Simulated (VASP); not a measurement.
# Al32N33 (a cell with a defect) in VASP: single point with PBEsol

Aim: the single point of Al32N33 (a cell with a defect) with PBEsol.

Everything below comes from runs of VASP 6.6.1. Logs are shortened: lines on timing, memory, paths and dates and some standing lists are left out, and cuts for length are marked.

## (1) The cell of the first run

The cell holds a defect, 65 atoms: a = 8.755 Å, b = 8.755 Å, c = 8.755 Å, α = 90.00°, β = 90.00°, γ = 90.00°.

## (2) Single point, PBEsol

Contents of INCAR:

```
  ALGO = Normal
  EDIFF = 1E-7
  ENCUT = 520
  GGA = PS
  ISIF = 2
  ISMEAR = -1
  ISYM = 0
  LASPH = T
  LCHARG = F
  LREAL = Auto
  LWAVE = F
  NBANDS = 168
  NELECT = 260.0
  NELM = 80
  PREC = Accurate
  SIGMA = 0.05
```

Contents of KPOINTS:

```
Automatic mesh
0
Gamma
  1 1 1
  0.25 0.25 0.25
```

Contents of POSCAR:

```
Al32N33
1.0
    8.7554440000      0.0000000000      0.0000000000
    0.0000000000      8.7554440000      0.0000000000
    0.0000000000      0.0000000000      8.7554440000
Al N
32 33
Direct
    0.0005120000      0.0007690000      0.0004910000
    0.0019810000      0.0012900000      0.4990730000
    0.0019640000      0.4993590000      0.0010230000
    0.0034080000      0.5001280000      0.4998400000
    0.4990150000      0.0032590000      0.0030050000
    0.5012470000      0.0013540000      0.5005400000
    0.5012480000      0.5008340000      0.0010640000
    0.4709050000      0.4681520000      0.4680070000
    0.2494790000      0.2499290000      0.9994820000
    0.2440170000      0.2425310000      0.4973800000
    0.2496250000      0.7518680000      0.0029930000
    0.2528400000      0.7506670000      0.5009820000
    0.7510250000      0.2494330000      0.0000110000
    0.7510470000      0.2486210000      0.4995200000
    0.7499550000      0.7524960000      0.0007740000
    0.7683100000      0.7608050000      0.4916570000
    0.2494820000      0.9997460000      0.2496450000
    0.2496160000      0.0032820000      0.7515880000
    0.2440620000      0.4976750000      0.2422850000
    0.2528190000      0.5012360000      0.7504110000
    0.7510300000      0.0003050000      0.2491500000
    0.7499610000      0.0010420000      0.7522100000
    0.7510290000      0.4998010000      0.2483540000
    0.7682730000      0.4919560000      0.7604950000
    0.9992280000      0.2488320000      0.2485400000
    0.0018310000      0.2489110000      0.7508760000
    0.0018480000      0.7511580000      0.2486300000
    0.0050600000      0.7515120000      0.7512310000
    0.5002160000      0.2445530000      0.2442540000
    0.5010570000      0.2482790000      0.7496050000
    0.5010710000      0.7498610000      0.2480250000
    0.4903510000      0.7629120000      0.7625930000
    0.1255140000      0.1254340000      0.1251620000
    0.1232770000      0.1240020000      0.6260580000
    0.1233120000      0.6263330000      0.1237360000
    0.1279930000      0.6255180000      0.6252510000
    0.6272540000      0.1249210000      0.1246330000
    0.6270010000      0.1254190000      0.6250140000
    0.6270020000      0.6252920000      0.1251410000
    0.5276470000      0.6071000000      0.6068320000
    0.3759100000      0.3741280000      0.1243840000
    0.3682680000      0.3649410000      0.6246310000
    0.3757800000      0.8765780000      0.1267140000
    0.3742960000      0.8816910000      0.6256450000
    0.8757190000      0.3751780000      0.1242410000
    0.8777180000      0.3741450000      0.6233890000
    0.8761510000      0.8758600000      0.1258360000
    0.8799750000      0.8785590000      0.6279930000
    0.3759040000      0.1246690000      0.3738230000
    0.3757740000      0.1269680000      0.8763350000
    0.3683530000      0.6249040000      0.3647570000
    0.3742980000      0.6259330000      0.8813930000
    0.8757410000      0.1245220000      0.3748900000
    0.8761460000      0.1261090000      0.8755820000
    0.8777310000      0.6236690000      0.3738450000
    0.8799380000      0.6282780000      0.8782610000
    0.1252760000      0.3737740000      0.3734850000
    0.1258710000      0.3760760000      0.8747550000
    0.1258970000      0.8750130000      0.3757980000
    0.1272370000      0.8769240000      0.8766540000
    0.6266950000      0.3694300000      0.3691580000
    0.6267410000      0.3773080000      0.8725660000
    0.6267450000      0.8728690000      0.3770250000
    0.6242350000      0.8821060000      0.8818370000
    0.6570400000      0.6574030000      0.6569550000
```

Potentials or basis: VASP PAW PBE potentials, release 64 (Al, N).

On the command line:

```console
$ cat potpaw_PBE.64/Al/POTCAR potpaw_PBE.64/N/POTCAR > POTCAR
$ mpirun -np 1 vasp_std > vasp.out
```

OUTCAR:

```text
EDIFF = 1E-7
   ENCUT = 520
   GGA = PS
   ISIF = 2
   ISMEAR = -1
   ISYM = 0
   LASPH = T
   LREAL = Auto
   NELECT = 260.0
   NELM = 80
   PREC = Accurate

 ion  position               nearest neighbor table
   1  0.001  0.001  0.000-  33 1.89  60 1.89  54 1.89  47 1.89  25 3.07  27 3.08  26 3.08  18 3.08
                            11 3.08  17 3.08   9 3.08  21 3.08  13 3.08  28 3.09  15 3.09  22 3.09
   2  0.002  0.001  0.499-  34 1.88  59 1.89  53 1.89  48 1.89  16 2.94  10 2.99  17 3.08  25 3.08
                            14 3.08  26 3.09  18 3.10  27 3.10  21 3.10  12 3.10  28 3.11  22 3.13
   3  0.002  0.499  0.001-  35 1.88  58 1.89  45 1.89  56 1.89  24 2.94  19 2.99   9 3.08  25 3.08
                            23 3.08  27 3.09  11 3.10  26 3.10  13 3.10  20 3.10  28 3.11  15 3.13
   4  0.003  0.500  0.500-  57 1.89  55 1.90  46 1.90  36 1.90  16 3.07  24 3.07  19 3.09  10 3.09
                            12 3.10  20 3.10  27 3.11  26 3.11  25 3.11  28 3.11  23 3.12  14 3.12
   5  0.499  0.003  0.003-  64 1.86  37 1.88  50 1.89  43 1.89  32 2.98  29 2.99  17 3.07   9 3.07
                            21 3.08  13 3.08  31 3.09  30 3.09  11 3.10  18 3.10  15 3.11  22 3.11
   6  0.501  0.001  0.501-  44 1.88  38 1.89  49 1.90  63 1.91  30 3.07  14 3.08  10 3.09  12 3.09
                            29 3.09  22 3.10  21 3.10  32 3.10  17 3.11  18 3.11  31 3.12  16 3.15
   7  0.501  0.501  0.001-  52 1.88  39 1.89  41 1.90  62 1.91  31 3.07  23 3.08  19 3.09  20 3.09
                            29 3.09  15 3.10  13 3.10  32 3.10  11 3.11   9 3.11  30 3.12  24 3.15
   8  0.471  0.468  0.468-  40 1.79  61 1.83  42 1.87  51 1.87  29 2.78  10 2.81  19 2.81  14 3.13
                            23 3.13  20 3.14  12 3.14  30 3.14  31 3.14
   9  0.249  0.250  0.999-  50 1.88  33 1.89  58 1.89  41 1.90  19 3.04  18 3.06  29 3.07   5 3.07
                            26 3.07   3 3.08   1 3.08  25 3.09  17 3.10  20 3.10  30 3.10   7 3.11
  10  0.244  0.243  0.497-  34 1.86  49 1.89  42 1.89  57 1.89   8 2.81   2 2.99  17 3.04  25 3.06
                            18 3.06  26 3.07   4 3.09   6 3.09  29 3.15  30 3.15  19 3.16  20 3.17
  11  0.250  0.752  0.003-  52 1.88  35 1.88  60 1.89  43 1.89  32 2.98  27 3.05  19 3.06  17 3.06
                            28 3.07  31 3.07   1 3.08   3 3.10   5 3.10   7 3.11  18 3.11  20 3.12
  12  0.253  0.751  0.501-  36 1.89  59 1.90  44 1.91  51 1.91  28 3.08  20 3.09   6 3.09   4 3.10
                            32 3.10  17 3.10  31 3.10   2 3.10  18 3.12  27 3.12   8 3.14  19 3.17
  13  0.751  0.249  0.000-  54 1.88  37 1.89  45 1.89  62 1.92  24 2.99  29 3.07  22 3.07  25 3.08
                             1 3.08   5 3.08  21 3.08  23 3.09  26 3.10  30 3.10   3 3.10   7 3.10
  14  0.751  0.249  0.500-  38 1.88  53 1.89  61 1.90  46 1.90   6 3.08   2 3.08  21 3.09  25 3.09
                            30 3.10  22 3.10  26 3.11  23 3.11   4 3.12  24 3.13   8 3.13  29 3.13
  15  0.750  0.752  0.001-  64 1.89  39 1.89  47 1.89  56 1.90  31 3.07  21 3.07  22 3.08  32 3.09
                             1 3.09  27 3.09  23 3.10   7 3.10   5 3.11  24 3.11  28 3.12   3 3.13
  16  0.768  0.761  0.492-  55 1.85  48 1.86  63 1.87  65 1.97   2 2.94  27 2.95  21 2.99   4 3.07
                            28 3.08  22 3.11  23 3.13   6 3.15  31 3.17  24 3.33
  17  0.249  1.000  0.250-  43 1.88  33 1.89  59 1.89  49 1.90  10 3.04  11 3.06  29 3.07   5 3.07
[... 23 lines left out ...]
  29  0.500  0.245  0.244-  37 1.85  41 1.89  49 1.89  61 1.90   8 2.78   5 2.99  13 3.07  21 3.07
                             9 3.07  17 3.07   7 3.09   6 3.09  23 3.13  14 3.13  19 3.15  10 3.15
  30  0.501  0.248  0.750-  50 1.89  38 1.89  42 1.90  62 1.91   6 3.07  22 3.07  18 3.07   5 3.09
                            14 3.10  13 3.10  20 3.10   9 3.10   7 3.12   8 3.14  10 3.15  24 3.17
  31  0.501  0.750  0.248-  43 1.89  39 1.89  51 1.90  63 1.91   7 3.07  15 3.07  11 3.07   5 3.09
                            23 3.10  21 3.10  12 3.10  17 3.10   6 3.12   8 3.14  19 3.15  16 3.17
  32  0.490  0.763  0.763-  44 1.88  52 1.88  64 1.88  40 1.96  65 1.96   5 2.98  18 2.98  11 2.98
                            22 3.09  15 3.09  12 3.10  20 3.10   6 3.10   7 3.10
  33  0.126  0.125  0.125-  25 1.89  17 1.89   9 1.89   1 1.89
  34  0.123  0.124  0.626-  10 1.86   2 1.88  26 1.88  18 1.88
  35  0.123  0.626  0.124-  19 1.86   3 1.88  27 1.88  11 1.88
  36  0.128  0.626  0.625-  12 1.89  20 1.89  28 1.90   4 1.90
  37  0.627  0.125  0.125-  29 1.85   5 1.88  13 1.89  21 1.89
  38  0.627  0.125  0.625-  14 1.88  30 1.89   6 1.89  22 1.89
  39  0.627  0.625  0.125-  23 1.88  31 1.89   7 1.89  15 1.89
  40  0.528  0.607  0.607-  65 1.29   8 1.79  32 1.96
  41  0.376  0.374  0.124-  19 1.89  29 1.89   7 1.90   9 1.90
  42  0.368  0.365  0.625-   8 1.87  10 1.89  30 1.90  20 1.91
  43  0.376  0.877  0.127-  17 1.88  31 1.89   5 1.89  11 1.89
  44  0.374  0.882  0.626-   6 1.88  18 1.88  32 1.88  12 1.91
  45  0.876  0.375  0.124-  23 1.89   3 1.89  25 1.89  13 1.89
  46  0.878  0.374  0.623-  24 1.85   4 1.90  14 1.90  26 1.90
[... 17 lines left out ...]
  64  0.624  0.882  0.882-   5 1.86  32 1.88  15 1.89  22 1.89
  65  0.657  0.657  0.657-  40 1.29  32 1.96  16 1.97  24 1.97

IMPORTANT INFORMATION: All symmetrisations will be switched off!
NOSYMM: (Re-)initialisation of all symmetry stuff for point group C_1.

----------------------------------------------------------------------------------------

                                     Primitive cell
[... 185 lines left out ...]
   NGXF,Y,Z  is equivalent  to a cutoff of  26.58, 26.58, 26.58 a.u.
 SYSTEM =  unknown system
   PREC   = accura    normal or accurate (medium, high low for compatibility)
   ISTART =      0    job   : 0-new  1-cont  2-samecut
   ICHARG =      2    charge: 1-file 2-atom 10-const
   ISPIN  =      1    spin polarized calculation?
   LNONCOLLINEAR =      F non collinear calculations
   LSORBIT =      F    spin-orbit coupling
   LASPH  =      T    aspherical Exc in radial PAW
   ENCUT  =  520.0 eV  38.22 Ry    6.18 a.u.  16.28 16.28 16.28*2*pi/ulx,y,z
   NELM   =     80;   NELMIN=  2; NELMDL= -5     # of ELM steps
   EDIFF  = 0.1E-06   stopping-criterion for ELM
   LREAL  =      T    real-space projection
   EDIFFG = 0.1E-05   stopping-criterion for IOM
   NSW    =      0    number of steps for IOM
   IBRION =     -1    ionic relax: 0-MD 1-quasi-New 2-CG
   NFREE  =      0    steps in history (QN), initial steepest desc. (CG)
   ISIF   =      2    stress and relaxation
   ISYM   =      0    0-nonsym 1-usesym 2-fastsym
   POTIM  = 0.5000    time-step for ionic-motion
   TEBEG  =    0.0;   TEEND  =   0.0 temperature during run
   PSTRESS=    0.0 pullay stress
   NELECT =     260.0000    total number of electrons
   NUPDOWN=      -1.0000    fix difference up-down
   EMIN   =  10.00;   EMAX   =-10.00  energy-range for DOS
   EFERMI =   0.00;   METHOD = LEGACY
   ISMEAR =    -1;   SIGMA  =   0.05  broadening in eV -4-tet -1-fermi 0-gaus
   EFERMI_NEDOS =   21; number of points for ismear=-14 and -15
   IALGO  =     38    algorithm
   IMIX   =      4    mixing-type and parameters
     AMIX     =   0.40;   BMIX     =  1.00
     AMIX_MAG =   1.60;   BMIX_MAG =  1.00
  volume/ion in A,a.u.               =      10.33        69.68
  Fermi-wavevector in a.u.,A,eV,Ry     =   1.193405  2.255208 19.377621  1.424215
  Thomas-Fermi vector in A             =   2.329420
   LORBIT       =      0    0 simple, 1 ext, 2 COOP (PROOUT), +10 PAW based schemes
   GGA     = PS    functional components
   LHFCALC =     F    Hartree Fock is set to
   AEXX    =    0.0000 exact exchange contribution
   IVDW    =     0    specifies the selected vdW correction
   LEPSILON=     F    determine dielectric tensor
   LRPA    =     F    only Hartree local field effects (RPA)
 non-spin polarized calculation
  energy-cutoff  :      520.00
  volume of cell :      671.17
 maximum number of plane-waves:     18052
 NGX is ok and might be reduce to    70
   NGX = 33   NGY = 33   NGZ = 33

 number of electron     259.9999975 magnetization

 Free energy of the ion-electron system (eV)
  ---------------------------------------------------
  ext. energy  EPLUGINS =         0.00000000
  ---------------------------------------------------
  free energy    TOTEN  =      -510.68234761 eV

  energy without entropy =     -510.65576586  energy(sigma->0) =     -510.66905673

 E-fermi :   7.0936     XC(G=0): -11.1379

 val. band max:        6.9699395133   @ k =  -0.2500   0.2500   0.2500
 cond. band min:       7.2244639381   @ k =  -0.2500   0.2500   0.2500
 fundamental gap:      0.2545244248
 Fermi energy:         7.0936479100

 k-point     1 :       0.2500    0.2500    0.2500
  band No.  band energies     occupation
      1     -14.1773      2.00000
      2      -8.7738      2.00000
      3      -8.2545      2.00000
      4      -8.2510      2.00000
      5      -8.1332      2.00000
      6      -7.7710      2.00000
[... 569 lines left out ...]
    141      11.6016      0.00000
    142      11.7004      0.00000
 [bands above 142 left out]

------------------------ aborting loop because EDIFF is reached ----------------------------------------

  FORCE on cell =-STRESS in cart. coord.  units (eV):
  Direction    XX          YY          ZZ          XY          YZ          ZX
  --------------------------------------------------------------------------------------
  -------------------------------------------------------------------------------------
  Total        1.0356584      3.2203989      3.2119790      0.7925595      5.8091626      0.7528966
  in kB        2.4722513      7.6875105      7.6674111      1.8919426     13.8672258      1.7972619
  external PRESSURE =       5.9423910 kB  Pullay stress =       0.0000000 kB

 VOLUME and BASIS-vectors are now :
 -----------------------------------------------------------------------------
  energy-cutoff  :      520.00
  volume of cell :      671.17
      direct lattice vectors                 reciprocal lattice vectors
     8.755444000  0.000000000  0.000000000     0.114214653  0.000000000  0.000000000
     0.000000000  8.755444000  0.000000000     0.000000000  0.114214653  0.000000000
     0.000000000  0.000000000  8.755444000     0.000000000  0.000000000  0.114214653

 POSITION                                       TOTAL-FORCE (eV/Angst)
 -----------------------------------------------------------------------------------
      0.00448      0.00673      0.00430         0.023095      0.019244      0.019084
      0.01734      0.01129      4.36961         0.019939      0.018485      0.069392
      0.01720      4.37211      0.00896         0.020573      0.069567      0.018611
      0.02984      4.37884      4.37632         0.055031      0.011766      0.011141
      4.36910      0.02853      0.02631        -0.010684      0.040664      0.039544
      4.38864      0.01185      4.38245         0.030727      0.030384      0.001102
[... 57 lines left out ...]
      5.46545      7.72323      7.72087         0.005923     -0.043882     -0.044410
      5.75268      5.75586      5.75193         0.134105      0.000937      0.008351
 -----------------------------------------------------------------------------------
    total drift:                                0.011865     -0.007789     -0.007933

  FREE ENERGIE OF THE ION-ELECTRON SYSTEM (eV)
  ---------------------------------------------------
  free  energy   TOTEN  =      -510.6823476135 eV

  energy  without entropy=     -510.6557658554  energy(sigma->0) =     -510.66905673
```

It took 26 min on 1 thread of AMD EPYC 7R43 (Zen 3), shared host; peak memory 0.78 GiB.

Results:

- Free energy: -510.6823 eV
- Largest force: 0.134 eV/Å

Forces on the atoms (eV/Å):
```
Al   0.023  0.019  0.019
Al   0.020  0.018  0.069
Al   0.021  0.070  0.019
Al   0.055  0.012  0.011
Al  -0.011  0.041  0.040
Al   0.031  0.030  0.001
Al   0.030  0.002  0.030
Al  -0.054 -0.012 -0.022
Al   0.021  0.024  0.026
Al   0.027  0.033  0.059
Al  -0.010  0.022  0.046
Al   0.012  0.002 -0.013
Al   0.019  0.026  0.022
Al   0.016  0.009  0.011
Al   0.053  0.005  0.016
Al   0.013  0.078  0.044
Al   0.021  0.026  0.027
Al  -0.011  0.043  0.024
Al   0.026  0.059  0.035
Al   0.013 -0.014  0.000
Al   0.018  0.021  0.027
Al   0.052  0.016  0.003
Al   0.017  0.012  0.007
Al   0.011  0.047  0.077
Al   0.025  0.020  0.020
Al   0.045  0.005  0.020
Al   0.045  0.019  0.005
Al  -0.005  0.027  0.026
Al  -0.001  0.027  0.029
Al   0.009  0.031  0.008
Al   0.009  0.011  0.030
Al  -0.059  0.079  0.082
N   -0.018 -0.022 -0.023
N   -0.017 -0.026 -0.032
N   -0.019 -0.032 -0.028
N   -0.020 -0.023 -0.023
N   -0.007 -0.036 -0.035
N   -0.025 -0.024 -0.014
N   -0.025 -0.015 -0.024
N   -0.020 -0.032 -0.029
N   -0.015 -0.023 -0.031
N   -0.029 -0.015 -0.021
N   -0.015 -0.027 -0.031
N    0.005 -0.056 -0.001
N   -0.023 -0.020 -0.016
N   -0.044  0.002 -0.043
N   -0.023 -0.023 -0.018
N   -0.026 -0.031 -0.043
N   -0.015 -0.031 -0.022
N   -0.015 -0.030 -0.028
N   -0.031 -0.028 -0.016
N    0.007 -0.002 -0.058
N   -0.024 -0.016 -0.020
N   -0.024 -0.017 -0.023
N   -0.044 -0.042  0.002
N   -0.025 -0.042 -0.031
N   -0.033 -0.017 -0.017
N   -0.018 -0.025 -0.031
N   -0.018 -0.030 -0.024
N   -0.013 -0.022 -0.022
N    0.004 -0.029 -0.027
N   -0.027 -0.016 -0.017
N   -0.025 -0.017 -0.018
N    0.006 -0.044 -0.044
N    0.134  0.001  0.008
```

Caveat: the k points lie up to 0.72 Å⁻¹ apart; the cell carries a net charge on a neutralising background, which shifts energy and pressure; the cell is charged against a uniform background, so pressure and absolute levels hang on convention; the PAW data sets were made with another functional, which shifts forces and pressure a little.
